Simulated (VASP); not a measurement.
VASP runs on Ir (fcc) share one base input (PBE GGA, plane waves, VASP's PBE PAW potentials (set 64)) and change the settings named in each case.

**KPOINTS**
```
Automatic
0
G
  15 15 15
```

### INCAR
```
SYSTEM = Ir
PREC = Accurate
ENCUT = 400
EDIFF = 1E-6
NELM = 100
ALGO = Normal
LREAL = .FALSE.
LASPH = .TRUE.
ISMEAR = 1
SIGMA = 0.1
GGA = PE
LMAXMIX = 6
LWAVE = .FALSE.
LCHARG = .FALSE.
ISIF = 2
```

POSCAR:
```
Ir
1
    0.0000000000     1.9200000000     1.9200000000
    1.9200000000     0.0000000000     1.9200000000
    1.9200000000     1.9200000000     0.0000000000
Ir
1
Direct
  0.0000000000   0.0000000000   0.0000000000
```

POTCAR, in this order: Ir (PBE.64 set). Program: vasp_std.

```csv
change,pressure (GPa),electronic steps
base run,9.33,11
EDIFF = 1E-2,13.82,8
EDIFF = 1E-3,9.23,10
EDIFF = 1E-4,9.25,10
EDIFF = 1E-5,9.26,10
EDIFF = 1E-8,9.33,13
```

At EDIFF = 1E-2 the electronic loop stops before the density has settled, so its pressure of 13.82 GPa is a numerical artefact and no property of Ir. The tightest run gives 9.33 GPa for the same cell.

 

Unless said otherwise, spin-orbit coupling is left out, though it shifts the bands of the heavy elements here.

Left out are runs that ran out of time, are held back, or changed the cell or the kind of run, fixed moments of cells without a moment, rows past the twelfth, gaps on odd meshes, pressures of charged cells and columns that move by less than the noise.

The compound is Ir in the fcc structure. The cell was not relaxed at this level.
